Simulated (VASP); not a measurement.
The system is RbAgS2.

```
Rb Ag S
1.0
     4.37437    0.00000    0.00000
     0.00000    2.76845    3.68950
     0.00000   -2.76845    3.68950
Rb Ag S
1 1 2
Cartesian
  0.0000 0.0000 7.3694
  2.1872 0.0000 4.5354
  2.1872 -0.8535 2.2567
  2.1872 0.8535 2.2567
```

The cell was built by a generator and needn't be a form met in nature.

```yaml
Program: VASP 6.6.1
Task: relaxation of the atoms
Functional: RPBE
Potentials_or_basis: VASP PAW PBE potentials, release 64 (Rb_sv, Ag, S)
Cutoff: 520 eV
k_mesh: 6 × 6 × 6
Occupations: gaussian, width 0.05 eV
Spin: no spin polarisation
```

At the start: pressure 28.5 GPa; volume 22.34 Å³/atom.

Task: Where does the relaxation end?

Result: Over 31 steps the energy falls by 544.4 meV/atom; space group Amm2 (No. 38, to 0.05 Å).

The path:
| step | energy change (eV) | largest force (eV/Å) | pressure (GPa) |
| --- | --- | --- | --- |
| 1 | 0.0000 | 14.2238 | 28.51 |
| 2 | 5.0151 | 25.7243 | 50.02 |
| 3 | -1.8718 | 2.4650 | 18.92 |
| 4 | -1.9412 | 1.8784 | 18.76 |
| 5 | -1.9737 | 1.1450 | 18.94 |
| 6 | -1.9753 | 1.2778 | 18.87 |
| 7 | -1.9751 | 1.2132 | 18.88 |
| 8 | -2.0340 | 0.5428 | 18.48 |
| 9 | -2.0445 | 1.1436 | 18.33 |
| 10 | -2.0487 | 0.9009 | 18.34 |
| 11 | -2.0916 | 0.4952 | 17.85 |
| 12 | -2.1303 | 0.4087 | 17.43 |
| 13 | -2.1373 | 0.5003 | 16.85 |
| 14 | -2.1469 | 0.4250 | 17.01 |
| 15 | -2.1475 | 0.4209 | 17.14 |
| 16 | -2.1481 | 0.4223 | 17.08 |
| 17 | -2.1610 | 0.3176 | 16.99 |
| 18 | -2.1641 | 0.3804 | 16.95 |
| 19 | -2.1755 | 0.1213 | 16.89 |
| 20 | -2.1760 | 0.1307 | 16.89 |
| 21 | -2.1771 | 0.0715 | 16.93 |
| 22 | -2.1771 | 0.0856 | 16.94 |
| 23 | -2.1774 | 0.0347 | 16.96 |
| 24 | -2.1774 | 0.0359 | 16.96 |
| 25 | -2.1775 | 0.0343 | 16.96 |
| 26 | -2.1775 | 0.0318 | 16.98 |
| 27 | -2.1776 | 0.0255 | 16.99 |
| 28 | -2.1776 | 0.0221 | 16.99 |
| 29 | -2.1777 | 0.0112 | 16.99 |
| 30 | -2.1777 | 0.0109 | 16.99 |
| 31 | -2.1777 | 0.0058 | 16.99 |

Final structure:
```yaml
crystal:
  lattice:
    - [4.37437, 0.00000, 0.00000]
    - [0.00000, 2.76845, 3.68950]
    - [0.00000, -2.76845, 3.68950]
  atoms:
    - { symbol: Rb, position: [0.00000, 0.02896, 0.02896] }
    - { symbol: Ag, position: [0.50000, 0.58570, 0.58570] }
    - { symbol: S, position: [0.50000, 0.09786, 0.51247] }
    - { symbol: S, position: [0.50000, 0.51247, 0.09786] }
```

Caveat: the PAW data sets were made with another functional, which shifts forces and pressure a little.

Timing: the RPBE relaxation behind this (4 atoms in its input) took 17 min of wall time on one MPI rank of Intel Xeon Platinum 8259CL (Skylake/Cascade Lake). The command was `mpirun -np 1 vasp_std > vasp.out`. The host was shared with other jobs.
